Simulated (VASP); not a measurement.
# BIr (Pm-3m) in VASP: notebook, part 2 of 2

VASP 6.6.1. Earlier steps stand in the parts before.

## (6) Single point, PBE

This run uses another cell than the first one, of 10.24 Å³/atom, 1.064 times its volume.

The input, INCAR:

```
SYSTEM = BIr
ALGO = Normal
EDIFF = 1E-6
ENCUT = 500
GGA = PE
GGA_COMPAT = .False.
ISIF = 2
ISMEAR = -1
LASPH = .True.
LCHARG = .False.
LREAL = .False.
LWAVE = .False.
NBANDS = 13
NELM = 120
PREC = Accurate
SIGMA = 0.05
```

The input, KPOINTS:

```
k-points
0
Gamma
  10 10 10
  0 0 0
```

The input, POSCAR:

```
BIr
1.0
    2.7359300000      0.0000000000      0.0000000000
    0.0000000000      2.7359300000      0.0000000000
    0.0000000000      0.0000000000      2.7359300000
B Ir
1 1
Direct
    0.5000000000      0.5000000000      0.5000000000
    0.0000000000      0.0000000000      0.0000000000
```

Potentials or basis: VASP PAW PBE potentials, release 64 (B, Ir).

Started as:

```bash
> cat potpaw_PBE.64/B/POTCAR potpaw_PBE.64/Ir/POTCAR > POTCAR
> mpirun -np 1 vasp_std > vasp.out
```

OUTCAR:

```text
SYSTEM = BIr
   EDIFF = 1E-6
   ENCUT = 500
   GGA = PE
   ISIF = 2
   ISMEAR = -1
   LASPH = .True.
   LREAL = .False.
   NELM = 120
   PREC = Accurate

 ion  position               nearest neighbor table
   1  0.500  0.500  0.500-   2 2.37   2 2.37   2 2.37   2 2.37   2 2.37   2 2.37   2 2.37   2 2.37

   2  0.000  0.000  0.000-   1 2.37   1 2.37   1 2.37   1 2.37   1 2.37   1 2.37   1 2.37   1 2.37

  LATTYP: Found a simple cubic cell.
 ALAT       =     2.7359300000

  Lattice vectors:

 A1 = (   2.7359300000,   0.0000000000,   0.0000000000)
 A2 = (   0.0000000000,   2.7359300000,   0.0000000000)
 A3 = (   0.0000000000,   0.0000000000,   2.7359300000)

Analysis of symmetry for initial positions (statically):
=====================================================================
 Subroutine PRICEL returns:
 Original cell was already a primitive cell.

 Routine SETGRP: Setting up the symmetry group for a
 simple cubic supercell.

 Subroutine GETGRP returns: Found 48 space group operations
 (whereof 48 operations were pure point group operations)
 out of a pool of 48 trial point group operations.

The static configuration has the point symmetry O_h .

Analysis of symmetry for dynamics (positions and initial velocities):
=====================================================================
 Subroutine PRICEL returns:
 Original cell was already a primitive cell.

 Routine SETGRP: Setting up the symmetry group for a
 simple cubic supercell.

 Subroutine GETGRP returns: Found 48 space group operations
 (whereof 48 operations were pure point group operations)
 out of a pool of 48 trial point group operations.

The dynamic configuration has the point symmetry O_h .

 Subroutine INISYM returns: Found 48 space group operations
 (whereof 48 operations are pure point group operations),
 and found     1 'primitive' translations

----------------------------------------------------------------------------------------

                                     Primitive cell

  volume of cell :      20.4793

  direct lattice vectors                    reciprocal lattice vectors
     2.735930000  0.000000000  0.000000000     0.365506427  0.000000000  0.000000000
     0.000000000  2.735930000  0.000000000     0.000000000  0.365506427  0.000000000
     0.000000000  0.000000000  2.735930000     0.000000000  0.000000000  0.365506427

  length of vectors
     2.735930000  2.735930000  2.735930000     0.365506427  0.365506427  0.365506427

  position of ions in fractional coordinates (direct lattice)
     0.500000000  0.500000000  0.500000000
     0.000000000  0.000000000  0.000000000

  ion indices of the primitive-cell ions
   primitive index   ion index
                 1           1
                 2           2

----------------------------------------------------------------------------------------

 KPOINTS: k-points

Automatic generation of k-mesh.
 Grid dimensions read from file:
 generate k-points for:   10   10   10

 Generating k-lattice:

  Cartesian coordinates                     Fractional coordinates (reciprocal lattice)
     0.036550643  0.000000000  0.000000000     0.100000000  0.000000000  0.000000000
     0.000000000  0.036550643  0.000000000     0.000000000  0.100000000  0.000000000
     0.000000000  0.000000000  0.036550643     0.000000000  0.000000000  0.100000000

  Length of vectors
     0.036550643  0.036550643  0.036550643

  Shift w.r.t. Gamma in fractional coordinates (k-lattice)
     0.000000000  0.000000000  0.000000000

 Subroutine IBZKPT returns following result:
 ===========================================

 Found     56 irreducible k-points:

 Following reciprocal coordinates:
            Coordinates               Weight
  0.000000  0.000000  0.000000      1.000000
  0.100000  0.000000  0.000000      6.000000
  0.200000  0.000000  0.000000      6.000000
  0.300000  0.000000  0.000000      6.000000
  0.400000  0.000000  0.000000      6.000000
  0.500000  0.000000  0.000000      3.000000
[... 16 lines left out ...]
  0.200000  0.100000  0.100000     24.000000
  0.300000  0.100000  0.100000     24.000000
 [... further k-points ...]
   k-points           NKPTS =     56   k-points in BZ     NKDIM =     56   number of bands    NBANDS=     13
   number of dos      NEDOS =    301   number of ions     NIONS =      2
   total plane-waves  NPLWV =   8000
   dimension x,y,z NGX =    20 NGY =   20 NGZ =   20
   dimension x,y,z NGXF=    40 NGYF=   40 NGZF=   40
   ions per type =               1   1
   NGX,Y,Z   is equivalent  to a cutoff of  12.15, 12.15, 12.15 a.u.
   NGXF,Y,Z  is equivalent  to a cutoff of  24.31, 24.31, 24.31 a.u.
 SYSTEM =  BIr
   PREC   = accura    normal or accurate (medium, high low for compatibility)
   ISTART =      0    job   : 0-new  1-cont  2-samecut
   ICHARG =      2    charge: 1-file 2-atom 10-const
   ISPIN  =      1    spin polarized calculation?
   LNONCOLLINEAR =      F non collinear calculations
   LSORBIT =      F    spin-orbit coupling
   LASPH  =      T    aspherical Exc in radial PAW
   ENCUT  =  500.0 eV  36.75 Ry    6.06 a.u.   4.99  4.99  4.99*2*pi/ulx,y,z
   NELM   =    120;   NELMIN=  2; NELMDL= -5     # of ELM steps
   EDIFF  = 0.1E-05   stopping-criterion for ELM
   LREAL  =      F    real-space projection
   EDIFFG = 0.1E-04   stopping-criterion for IOM
   NSW    =      0    number of steps for IOM
   IBRION =     -1    ionic relax: 0-MD 1-quasi-New 2-CG
   NFREE  =      0    steps in history (QN), initial steepest desc. (CG)
   ISIF   =      2    stress and relaxation
   ISYM   =      2    0-nonsym 1-usesym 2-fastsym
   POTIM  = 0.5000    time-step for ionic-motion
   TEBEG  =    0.0;   TEEND  =   0.0 temperature during run
   PSTRESS=    0.0 pullay stress
   NELECT =      12.0000    total number of electrons
   NUPDOWN=      -1.0000    fix difference up-down
   EMIN   =  10.00;   EMAX   =-10.00  energy-range for DOS
   EFERMI =   0.00;   METHOD = LEGACY
   ISMEAR =    -1;   SIGMA  =   0.05  broadening in eV -4-tet -1-fermi 0-gaus
   EFERMI_NEDOS =   21; number of points for ismear=-14 and -15
   IALGO  =     38    algorithm
   IMIX   =      4    mixing-type and parameters
     AMIX     =   0.40;   BMIX     =  1.00
     AMIX_MAG =   1.60;   BMIX_MAG =  1.00
  volume/ion in A,a.u.               =      10.24        69.10
  Fermi-wavevector in a.u.,A,eV,Ry     =   1.369925  2.588784 25.533995  1.876696
  Thomas-Fermi vector in A             =   2.495757
   LORBIT       =      0    0 simple, 1 ext, 2 COOP (PROOUT), +10 PAW based schemes
   GGA     = PE    functional components
   LHFCALC =     F    Hartree Fock is set to
   AEXX    =    0.0000 exact exchange contribution
   IVDW    =     0    specifies the selected vdW correction
   LEPSILON=     F    determine dielectric tensor
   LRPA    =     F    only Hartree local field effects (RPA)
 non-spin polarized calculation
  energy-cutoff  :      500.00
  volume of cell :       20.48
 maximum number of plane-waves:       552
 NGX is ok and might be reduce to    20
   NGX =  9   NGY =  9   NGZ =  9

 number of electron      11.9999998 magnetization

 Free energy of the ion-electron system (eV)
  ---------------------------------------------------
  ext. energy  EPLUGINS =         0.00000000
  ---------------------------------------------------
  free energy    TOTEN  =       -15.25012226 eV

  energy without entropy =      -15.24685899  energy(sigma->0) =      -15.24849062

 E-fermi :  10.5817     XC(G=0): -13.6017

 val. band max:       10.5463750261   @ k =   0.5000   0.3000   0.3000
 cond. band min:      10.6388345475   @ k =   0.3000   0.0000   0.0000
 fundamental gap:      0.0924595214
 Fermi energy:        10.5817176282

 k-point     1 :       0.0000    0.0000    0.0000
  band No.  band energies     occupation
      1      -3.6979      2.00000
      2       3.7250      2.00000
      3       3.7250      2.00000
      4       9.4008      2.00000
      5       9.4008      2.00000
      6       9.4008      2.00000
      7      12.1391      0.00000
      8      12.1391      0.00000
      9      12.1391      0.00000
     10      20.7124      0.00000
     11      26.1875      0.00000
     12      26.1875      0.00000
     13      33.3147      0.00000
[... 353 lines left out ...]
 k-point    24 :       0.3000    0.1000    0.1000
  band No.  band energies     occupation
      1      -1.3945      2.00000
      2       3.6662      2.00000
      3       4.4485      2.00000
      4       6.4215      2.00000
      5       6.7632      2.00000
      6       8.8847      2.00000
      7      11.2629      0.00000
      8      15.1721      0.00000
      9      15.6729      0.00000
     10      21.3840      0.00000
     11      23.1036      0.00000
     12      26.5024      0.00000
     13      27.3998      0.00000

 [... further k-points ...]
[... 5 lines left out ...]
  --------------------------------------------------------------------------------------
  -------------------------------------------------------------------------------------
  Total        0.1240201      0.1240201      0.1240201      0.0000000     -0.0000000      0.0000000
  in kB        9.7025929      9.7025929      9.7025929      0.0000000     -0.0000000      0.0000000
  external PRESSURE =       9.7025929 kB  Pullay stress =       0.0000000 kB

 VOLUME and BASIS-vectors are now :
 -----------------------------------------------------------------------------
  energy-cutoff  :      500.00
  volume of cell :       20.48
      direct lattice vectors                 reciprocal lattice vectors
     2.735930000  0.000000000  0.000000000     0.365506427  0.000000000  0.000000000
     0.000000000  2.735930000  0.000000000     0.000000000  0.365506427  0.000000000
     0.000000000  0.000000000  2.735930000     0.000000000  0.000000000  0.365506427

 POSITION                                       TOTAL-FORCE (eV/Angst)
 -----------------------------------------------------------------------------------
      1.36797      1.36797      1.36797         0.000000      0.000000      0.000000
      0.00000      0.00000      0.00000         0.000000      0.000000      0.000000
 -----------------------------------------------------------------------------------
    total drift:                               -0.000000      0.000000     -0.000000

  FREE ENERGIE OF THE ION-ELECTRON SYSTEM (eV)
  ---------------------------------------------------
  free  energy   TOTEN  =       -15.2501222611 eV

  energy  without entropy=      -15.2468589860  energy(sigma->0) =      -15.24849062
```

Run time: 13 s. Hardware: 1 thread of AMD EPYC 9R14 (Zen 4), shared host; peak memory 0.1 GiB.

Results:

* Free energy: -15.2501 eV
* Pressure: 1.0 GPa
* Band gap on the k mesh: zero (band 6 reaches 11.45 eV, above the bottom of band 7 at 10.50 eV)

Levels at points of the mesh, in eV from the Fermi level:
```tsv
k point	band 3	band 4	band 5	band 6	band 7	band 8	band 9	band 10
(0.00, 0.00, 0.00)	-6.86	-1.18	-1.18	-1.18	1.56	1.56	1.56	10.13
(0.50, 0.00, 0.00)	-6.06	-4.61	-4.61	-0.87	1.09	7.13	7.13	9.80
(0.50, 0.50, 0.00)	-4.52	-4.52	-3.10	-3.10	0.71	3.70	3.91	5.64
(0.50, 0.50, 0.50)	-8.68	-3.02	0.87	0.87	5.24	5.24	5.24	6.76
```

Caveat: spin-orbit coupling is left out, which moves the levels of the heavy elements.

## (7) Summary

```csv
cell,k mesh,smearing,gap on the mesh (eV),pressure (GPa)
"a = 2.680 Å, 2 atoms",10 × 10 × 10,fermi-dirac 0.05 eV,none,25.9
"a = 2.718 Å, 2 atoms",10 × 10 × 10,fermi-dirac 0.05 eV,none,8.4
"a = 2.736 Å, 2 atoms",6 × 6 × 6,fermi-dirac 0.03 eV,none,0.4
"a = 2.699 Å, 2 atoms",10 × 10 × 10,fermi-dirac 0.05 eV,none,16.6
"a = 2.736 Å, 2 atoms",10 × 10 × 10,fermi-dirac 0.05 eV,none,1.0
```

Alike in all rows: task single point; level PBE; potentials or basis VASP PAW PBE potentials, release 64 (B, Ir); no spin polarisation; cutoff (eV) 500.

Caveats: some runs use coarse meshes; spin-orbit coupling is left out, which moves the levels of the heavy elements.

Total energies depend on the potentials used, so only differences within one code and one set of settings carry meaning.
